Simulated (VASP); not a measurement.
A VASP 6.6.1 relaxation on NiSe₂

INCAR

```
NSW = 40
EDIFFG = 1E-5
ENCUT = 600
IBRION = 2
LCHARG = .FALSE.
NELM = 84
GGA = CA
SIGMA = 0.02
NBANDS = 18
PREC = Accurate
ISIF = 3
LREAL = .FALSE.
EDIFF = 1E-7
NELECT = 21
LWAVE = .FALSE.
ISMEAR = -1
LASPH = .TRUE.
```

KPOINTS

```
KPOINTS created by Atomic Simulation Environment
0
Gamma
6 6 6
0 0 0
```

POSCAR

```
Ni Se
 1.0000000000000000
     0.0000000000000000    3.0173250655852599    3.0173250655852599
     3.0173250655852599    0.0000000000000000    3.0173250655852599
     3.0173250655852599    3.0173250655852599    0.0000000000000000
 Ni  Se
   1   2
Cartesian
 -0.0000000000000000  0.0000000000000000 -0.0000000000000000
  1.5086625327926300  1.5086625327926300  1.5086625327926300
  4.5259875983778910  4.5259875983778910  4.5259875983778910
```

The recommended LDA PAW datasets give the neutral cell 22 valence electrons.

Command

```
mpirun -np 1 vasp_std
```

OSZICAR

```
N       E                     dE             d eps       ncg     rms          rms(c)
DAV:   1     0.118622058628E+03    0.11862E+03   -0.97257E+03   576   0.125E+03
DAV:   2    -0.104534588311E+02   -0.12908E+03   -0.12181E+03   606   0.250E+02
DAV:   3    -0.223663521155E+02   -0.11913E+02   -0.11481E+02   708   0.804E+01
DAV:   4    -0.226825496847E+02   -0.31620E+00   -0.31374E+00   656   0.124E+01
DAV:   5    -0.226873963492E+02   -0.48467E-02   -0.48460E-02   798   0.169E+00    0.174E+01
DAV:   6    -0.352867706679E+02   -0.12599E+02   -0.71027E+01   614   0.158E+02    0.379E+01
DAV:   7    -0.222106481897E+02    0.13076E+02   -0.16278E+01   640   0.803E+01    0.111E+01
DAV:   8    -0.205966111205E+02    0.16140E+01   -0.44064E+00   706   0.410E+01    0.237E+00
DAV:   9    -0.206340169314E+02   -0.37406E-01   -0.91532E-01   642   0.720E+00    0.102E+00
DAV:  10    -0.206283991793E+02    0.56178E-02   -0.14699E-02   826   0.139E+00    0.718E-01
...
DAV:   2    -0.247395138232E+02   -0.32579E+00   -0.31567E+00   618   0.337E+01    0.650E+00
DAV:   3    -0.242983576761E+02    0.44116E+00   -0.13728E+00   604   0.252E+01    0.716E-01
DAV:   4    -0.242936005297E+02    0.47571E-02   -0.34939E-02   602   0.108E+00    0.339E-01
DAV:   5    -0.242924738833E+02    0.11266E-02   -0.28971E-03   766   0.100E+00    0.970E-02
DAV:   6    -0.242924472705E+02    0.26613E-04   -0.25926E-04   838   0.162E-01    0.297E-02
DAV:   7    -0.242924472265E+02    0.44023E-07   -0.18929E-05   626   0.328E-02    0.117E-02
DAV:   8    -0.242924468139E+02    0.41256E-06   -0.13080E-06   806   0.171E-02    0.758E-03
DAV:   9    -0.242924466922E+02    0.12170E-06   -0.65807E-07   658   0.125E-02    0.125E-03
DAV:  10    -0.242924466944E+02   -0.22376E-08   -0.73386E-08   306   0.245E-03
   5 F= -.24292447E+02 E0= -.24289538E+02  d E =-.366789E+01
```

Standard output (part)

```
POSCAR found type information on POSCAR NiSe
 POSCAR found :  2 types and       3 ions
 LDA part: xc-table for (Slater(with rela. corr.)+CA(PZ))
 , standard interpolation
 POSCAR, INCAR and KPOINTS ok, starting setup
 WAVECAR not read
 entering main loop
 the old and the new charge density differ
    0.174E+01
 curvature:   0.00 expect dE= 0.000E+00 dE for cont linesearch  0.000E+00
 search vector abs. value=  0.115E+02
 bond charge predicted
 trial-energy change:    5.924450  1 .order   12.637929  -11.537218   36.813075
 bond charge predicted
 curvature:  -0.11 expect dE=-0.424E-01 dE for cont linesearch -0.424E-01
 ZBRENT: interpolating
 opt :   0.4743  next Energy=   -24.256517 (dE=-0.363E+01)
 bond charge predicted
 curvature:  -0.08 expect dE=-0.706E-02 dE for cont linesearch -0.706E-02
 ZBRENT: interpolating
 opt :   0.5006  next Energy=   -24.290721 (dE=-0.367E+01)
 bond charge predicted
 curvature:  -0.16 expect dE=-0.275E-05 dE for cont linesearch -0.275E-05
 trial: gam=-0.00123 g(F)=  0.176E-45 g(S)=  0.176E-04 ort = 0.142E-01 (trialstep = 0.900E+00)
 search vector abs. value=  0.127E-09
 reached required accuracy - stopping structural energy minimisation
```

From OUTCAR

```
k-points           NKPTS =     16   k-points in BZ     NKDIM =     16   number of bands    NBANDS=     18

   NELECT =      21.0000    total number of electrons

   dimension x,y,z NGX =    36 NGY =   36 NGZ =   36
   dimension x,y,z NGXF=    72 NGYF=   72 NGZF=   72

  energy-cutoff  :      600.00
  volume of cell :       36.87
      direct lattice vectors                 reciprocal lattice vectors
    -0.000000000  2.641710788  2.641710788    -0.189271287  0.189271287  0.189271287
     2.641710788  0.000000000  2.641710788     0.189271287 -0.189271287  0.189271287
     2.641710788  2.641710788 -0.000000000     0.189271287  0.189271287 -0.189271287

 k-points in reciprocal lattice and weights: KPOINTS created by Atomic Simulation Env
   0.00000000  0.00000000  0.00000000       0.005
   0.16666667  0.00000000  0.00000000       0.037
   0.33333333  0.00000000  0.00000000       0.037
   0.50000000  0.00000000  0.00000000       0.019
   0.16666667  0.16666667  0.00000000       0.028
   0.33333333  0.16666667  0.00000000       0.111
   0.50000000  0.16666667  0.00000000       0.111
  -0.33333333  0.16666667  0.00000000       0.111
   ...

 E-fermi :  11.6466

 k-point     1 :       0.0000    0.0000    0.0000
  band No.  band energies     occupation
      1      -7.7874      2.00000
      2       1.6817      2.00000
      3       4.0644      2.00000
      4       4.0644      2.00000
      5       4.0644      2.00000
      6       7.8772      2.00000
      7       7.8772      2.00000
      8      11.5144      1.99730
      9      11.5144      1.99730
     10      11.5144      1.99730
     11      11.7963      0.00112
     12      11.7963      0.00112
     13      11.7963      0.00112
     14      14.6968      0.00000
     15      14.6968      0.00000
     16      14.6968      0.00000
     17      19.3713      0.00000
     18      19.3713      0.00000

 k-point     2 :       0.1667    0.0000    0.0000
  band No.  band energies     occupation
      1      -7.3916      2.00000
      2       0.0531      2.00000
      3       4.2548      2.00000
      4       4.2548      2.00000
      5       5.6983      2.00000
      6       7.6434      2.00000
      7       7.6434      2.00000
      8       9.2046      2.00000
      9      10.3393      2.00000
     10      10.3393      2.00000
     11      11.8642      0.00004
     12      11.9674      0.00000
     13      11.9674      0.00000
     14      15.7754      0.00000
     15      15.7754      0.00000
     16      15.7935      0.00000
     17      20.8203      0.00000
     18      20.8203      0.00000

 k-point     3 :       0.3333    0.0000    0.0000
  band No.  band energies     occupation
      1      -6.2448      2.00000
      2      -2.2640      2.00000
      3       4.7350      2.00000
      4       4.7350      2.00000
      5       7.0710      2.00000
      6       7.2587      2.00000
      7       7.2587      2.00000
      8       7.8030      2.00000
      9       8.8301      2.00000
     10       8.8301      2.00000
     11      10.8799      2.00000
     12      11.8450      0.00010
     13      11.8450      0.00010
     14      17.6625      0.00000
     15      18.2682      0.00000
     16      18.2682      0.00000
     17      23.5369      0.00000
     18      24.2551      0.00000

 ...

  Total       -0.0190977     -0.0190977     -0.0190977      0.0000000     -0.0000000     -0.0000000
  in kB       -0.8298623     -0.8298623     -0.8298623      0.0000000     -0.0000000     -0.0000000
  external PRESSURE =      -0.8298623 kB  Pullay stress =       0.0000000 kB

 POSITION                                       TOTAL-FORCE (eV/Angst)
 -----------------------------------------------------------------------------------
      0.00000      0.00000      0.00000         0.000000     -0.000000      0.000000
      1.32086      1.32086      1.32086        -0.000000      0.000000      0.000000
      3.96257      3.96257      3.96257         0.000000     -0.000000     -0.000000
 -----------------------------------------------------------------------------------
    total drift:                               -0.000000      0.000000      0.000000

  FREE ENERGIE OF THE ION-ELECTRON SYSTEM (eV)
  ---------------------------------------------------
  free  energy   TOTEN  =       -24.2924466944 eV

  energy  without entropy=      -24.2866283288  energy(sigma->0) =      -24.28953751
```

```csv
ionic step,ΔE (meV/atom),volume (Å³),largest force (eV/Å),pressure (GPa),electronic steps
1,0.0,54.94,0.000,-45.10,17
2,1974.8,23.30,0.000,339.30,17
3,-1200.1,38.67,0.000,-11.68,15
4,-1217.6,37.70,0.000,-5.67,10
5,-1222.6,36.87,0.000,-0.08,10
```

It converged. Results: relaxed cell vector lengths 3.736, 3.736, 3.736 Å; relaxed cell volume 36.87 Å³.

The cell is charged and sits in a uniform background. The volume moved far on the plane waves of the start cell, so a restart from CONTCAR is due.

On sound settings the LDA relaxation ends at 51.06 Å³.

The run took about 1.8 min on one core of a shared host (Intel Xeon Platinum 8488C) and held 0.19 GiB at most.
